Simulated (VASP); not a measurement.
Method: PBE GGA, VASP's PBE PAW potentials (set 64) (plane waves; VASP).

VASP ran on this input.

**KPOINTS**
```
Automatic mesh
0
Gamma
1 1 1
0 0 0
```

### INCAR
```
SYSTEM = Ge215Si
PREC = Normal
ENCUT = 400
EDIFF = 1E-5
NELM = 100
ALGO = Fast
LREAL = Auto
LASPH = .TRUE.
ISMEAR = 0
SIGMA = 0.05
GGA = PE
LMAXMIX = 4
LWAVE = .TRUE.
LCHARG = .FALSE.
NELMIN = 4
ISYM = 0
NELECT = 865.0
ISPIN = 2
NUPDOWN = 1
MAGMOM = 216*0.0046
LORBIT = 10
IBRION = 2
ISIF = 2
NSW = 50
EDIFFG = -0.03
```

POSCAR:
```
Ge215Si
1
   17.3510932824     0.0000000000     0.0000000000
    0.0000000000    17.3510932824    -0.0000000000
   -0.0000000000    -0.0000000000    17.3510932824
Ge Si
215 1
Direct
  0.6666670000   0.0000000000   0.0000000000
  0.7500000000   0.0833330000   0.0833330000
  0.8333330000   0.1666670000   0.0000000000
  0.9166670000   0.2500000000   0.0833330000
  0.8333330000   0.0000000000   0.1666670000
  0.9166670000   0.0833330000   0.2500000000
  0.3333330000   0.0000000000   0.0000000000
  0.4166670000   0.0833330000   0.0833330000
  0.5000000000   0.1666670000   0.0000000000
  0.5833330000   0.2500000000   0.0833330000
  0.6666670000   0.3333330000   0.0000000000
  0.7500000000   0.4166670000   0.0833330000
  0.8333330000   0.5000000000   0.0000000000
  0.9166670000   0.5833330000   0.0833330000
  0.5000000000   0.0000000000   0.1666670000
  0.5833330000   0.0833330000   0.2500000000
  0.6666670000   0.1666670000   0.1666670000
  0.7500000000   0.2500000000   0.2500000000
  0.8333330000   0.3333330000   0.1666670000
  0.9166670000   0.4166670000   0.2500000000
  0.6666670000   0.0000000000   0.3333330000
  0.7500000000   0.0833330000   0.4166670000
  0.8333330000   0.1666670000   0.3333330000
  0.9166670000   0.2500000000   0.4166670000
  0.8333330000   0.0000000000   0.5000000000
  0.9166670000   0.0833330000   0.5833330000
  0.0000000000   0.0000000000   0.0000000000
  0.0833330000   0.0833330000   0.0833330000
  0.1666670000   0.1666670000   0.0000000000
  0.2500000000   0.2500000000   0.0833330000
  0.3333330000   0.3333330000   0.0000000000
  0.4166670000   0.4166670000   0.0833330000
  0.5000000000   0.5000000000   0.0000000000
  0.5833330000   0.5833330000   0.0833330000
  0.6666670000   0.6666670000   0.0000000000
  0.7500000000   0.7500000000   0.0833330000
  0.8333330000   0.8333330000   0.0000000000
  0.9166670000   0.9166670000   0.0833330000
  0.1666670000   0.0000000000   0.1666670000
  0.2500000000   0.0833330000   0.2500000000
  0.3333330000   0.1666670000   0.1666670000
  0.4166670000   0.2500000000   0.2500000000
  0.5000000000   0.3333330000   0.1666670000
  0.5833330000   0.4166670000   0.2500000000
  0.6666670000   0.5000000000   0.1666670000
  0.7500000000   0.5833330000   0.2500000000
  0.8333330000   0.6666670000   0.1666670000
  0.9166670000   0.7500000000   0.2500000000
  0.3333330000   0.0000000000   0.3333330000
  0.4166670000   0.0833330000   0.4166670000
  0.5000000000   0.1666670000   0.3333330000
  0.5833330000   0.2500000000   0.4166670000
  0.6666670000   0.3333330000   0.3333330000
  0.7500000000   0.4166670000   0.4166670000
  0.8333330000   0.5000000000   0.3333330000
  0.9166670000   0.5833330000   0.4166670000
  0.5000000000   0.0000000000   0.5000000000
  0.5833330000   0.0833330000   0.5833330000
  0.6666670000   0.1666670000   0.5000000000
  0.7500000000   0.2500000000   0.5833330000
  0.8333330000   0.3333330000   0.5000000000
  0.9166670000   0.4166670000   0.5833330000
  0.6666670000   0.0000000000   0.6666670000
  0.7500000000   0.0833330000   0.7500000000
  0.8333330000   0.1666670000   0.6666670000
  0.9166670000   0.2500000000   0.7500000000
  0.8333330000   0.0000000000   0.8333330000
  0.9166670000   0.0833330000   0.9166670000
  0.0000000000   0.3333330000   0.0000000000
  0.0833330000   0.4166670000   0.0833330000
  0.1666670000   0.5000000000   0.0000000000
  0.2500000000   0.5833330000   0.0833330000
  0.3333330000   0.6666670000   0.0000000000
  0.4166670000   0.7500000000   0.0833330000
  0.5000000000   0.8333330000   0.0000000000
  0.5833330000   0.9166670000   0.0833330000
  0.0000000000   0.1666670000   0.1666670000
  0.0833330000   0.2500000000   0.2500000000
  0.1666670000   0.3333330000   0.1666670000
  0.2500000000   0.4166670000   0.2500000000
  0.3333330000   0.5000000000   0.1666670000
  0.4166670000   0.5833330000   0.2500000000
  0.5000000000   0.6666670000   0.1666670000
  0.5833330000   0.7500000000   0.2500000000
  0.6666670000   0.8333330000   0.1666670000
  0.7500000000   0.9166670000   0.2500000000
  0.0000000000   0.0000000000   0.3333330000
  0.0833330000   0.0833330000   0.4166670000
  0.1666670000   0.1666670000   0.3333330000
  0.2500000000   0.2500000000   0.4166670000
  0.3338530000   0.3356190000   0.3342540000
  0.5016330000   0.4981000000   0.3312000000
  0.5833330000   0.5833330000   0.4166670000
  0.6666670000   0.6666670000   0.3333330000
  0.7500000000   0.7500000000   0.4166670000
  0.8333330000   0.8333330000   0.3333330000
  0.9166670000   0.9166670000   0.4166670000
  0.1666670000   0.0000000000   0.5000000000
  0.2500000000   0.0833330000   0.5833330000
  0.3333330000   0.1666670000   0.5000000000
  0.4166670000   0.2500000000   0.5833330000
  0.4992700000   0.3324840000   0.4984150000
  0.5833330000   0.4166670000   0.5833330000
  0.6666670000   0.5000000000   0.5000000000
  0.7500000000   0.5833330000   0.5833330000
  0.8333330000   0.6666670000   0.5000000000
  0.9166670000   0.7500000000   0.5833330000
  0.3333330000   0.0000000000   0.6666670000
  0.4166670000   0.0833330000   0.7500000000
  0.5000000000   0.1666670000   0.6666670000
  0.5833330000   0.2500000000   0.7500000000
  0.6666670000   0.3333330000   0.6666670000
  0.7500000000   0.4166670000   0.7500000000
  0.8333330000   0.5000000000   0.6666670000
  0.9166670000   0.5833330000   0.7500000000
  0.5000000000   0.0000000000   0.8333330000
  0.5833330000   0.0833330000   0.9166670000
  0.6666670000   0.1666670000   0.8333330000
  0.7500000000   0.2500000000   0.9166670000
  0.8333330000   0.3333330000   0.8333330000
  0.9166670000   0.4166670000   0.9166670000
  0.0000000000   0.6666670000   0.0000000000
  0.0833330000   0.7500000000   0.0833330000
  0.1666670000   0.8333330000   0.0000000000
  0.2500000000   0.9166670000   0.0833330000
  0.0000000000   0.5000000000   0.1666670000
  0.0833330000   0.5833330000   0.2500000000
  0.1666670000   0.6666670000   0.1666670000
  0.2500000000   0.7500000000   0.2500000000
  0.3333330000   0.8333330000   0.1666670000
  0.4166670000   0.9166670000   0.2500000000
  0.0000000000   0.3333330000   0.3333330000
  0.0833330000   0.4166670000   0.4166670000
  0.1666670000   0.5000000000   0.3333330000
  0.2500000000   0.5833330000   0.4166670000
  0.3333330000   0.6666670000   0.3333330000
  0.4166670000   0.7500000000   0.4166670000
  0.5000000000   0.8333330000   0.3333330000
  0.5833330000   0.9166670000   0.4166670000
  0.0000000000   0.1666670000   0.5000000000
  0.0833330000   0.2500000000   0.5833330000
  0.1666670000   0.3333330000   0.5000000000
  0.2500000000   0.4166670000   0.5833330000
  0.3320290000   0.4985060000   0.5024860000
  0.4166670000   0.5833330000   0.5833330000
  0.5000000000   0.6666670000   0.5000000000
  0.5833330000   0.7500000000   0.5833330000
  0.6666670000   0.8333330000   0.5000000000
  0.7500000000   0.9166670000   0.5833330000
  0.0000000000   0.0000000000   0.6666670000
  0.0833330000   0.0833330000   0.7500000000
  0.1666670000   0.1666670000   0.6666670000
  0.2500000000   0.2500000000   0.7500000000
  0.3333330000   0.3333330000   0.6666670000
  0.4166670000   0.4166670000   0.7500000000
  0.5000000000   0.5000000000   0.6666670000
  0.5833330000   0.5833330000   0.7500000000
  0.6666670000   0.6666670000   0.6666670000
  0.7500000000   0.7500000000   0.7500000000
  0.8333330000   0.8333330000   0.6666670000
  0.9166670000   0.9166670000   0.7500000000
  0.1666670000   0.0000000000   0.8333330000
  0.2500000000   0.0833330000   0.9166670000
  0.3333330000   0.1666670000   0.8333330000
  0.4166670000   0.2500000000   0.9166670000
  0.5000000000   0.3333330000   0.8333330000
  0.5833330000   0.4166670000   0.9166670000
  0.6666670000   0.5000000000   0.8333330000
  0.7500000000   0.5833330000   0.9166670000
  0.8333330000   0.6666670000   0.8333330000
  0.9166670000   0.7500000000   0.9166670000
  0.0000000000   0.8333330000   0.1666670000
  0.0833330000   0.9166670000   0.2500000000
  0.0000000000   0.6666670000   0.3333330000
  0.0833330000   0.7500000000   0.4166670000
  0.1666670000   0.8333330000   0.3333330000
  0.2500000000   0.9166670000   0.4166670000
  0.0000000000   0.5000000000   0.5000000000
  0.0833330000   0.5833330000   0.5833330000
  0.1666670000   0.6666670000   0.5000000000
  0.2500000000   0.7500000000   0.5833330000
  0.3333330000   0.8333330000   0.5000000000
  0.4166670000   0.9166670000   0.5833330000
  0.0000000000   0.3333330000   0.6666670000
  0.0833330000   0.4166670000   0.7500000000
  0.1666670000   0.5000000000   0.6666670000
  0.2500000000   0.5833330000   0.7500000000
  0.3333330000   0.6666670000   0.6666670000
  0.4166670000   0.7500000000   0.7500000000
  0.5000000000   0.8333330000   0.6666670000
  0.5833330000   0.9166670000   0.7500000000
  0.0000000000   0.1666670000   0.8333330000
  0.0833330000   0.2500000000   0.9166670000
  0.1666670000   0.3333330000   0.8333330000
  0.2500000000   0.4166670000   0.9166670000
  0.3333330000   0.5000000000   0.8333330000
  0.4166670000   0.5833330000   0.9166670000
  0.5000000000   0.6666670000   0.8333330000
  0.5833330000   0.7500000000   0.9166670000
  0.6666670000   0.8333330000   0.8333330000
  0.7500000000   0.9166670000   0.9166670000
  0.0000000000   0.8333330000   0.5000000000
  0.0833330000   0.9166670000   0.5833330000
  0.0000000000   0.6666670000   0.6666670000
  0.0833330000   0.7500000000   0.7500000000
  0.1666670000   0.8333330000   0.6666670000
  0.2500000000   0.9166670000   0.7500000000
  0.0000000000   0.5000000000   0.8333330000
  0.0833330000   0.5833330000   0.9166670000
  0.1666670000   0.6666670000   0.8333330000
  0.2500000000   0.7500000000   0.9166670000
  0.3333330000   0.8333330000   0.8333330000
  0.4166670000   0.9166670000   0.9166670000
  0.0000000000   0.8333330000   0.8333330000
  0.0833330000   0.9166670000   0.9166670000
  0.4165060000   0.4155210000   0.4157840000
```

POTCAR, in this order: Ge Si (PBE.64 set). Program: vasp_gam.

Task: What will the output report for the number of irreducible k-points (NKPTS), largest plane-wave count, FFT grid (NGX, NGY, NGZ)?

Result: 
The number of irreducible k-points (NKPTS) is 1. The largest plane-wave count is 47309 and the FFT grid (NGX, NGY, NGZ) is 90 × 90 × 90.

The cell is a supercell with a defect, built from Ge (diamond): Si_Ge, charge -1.
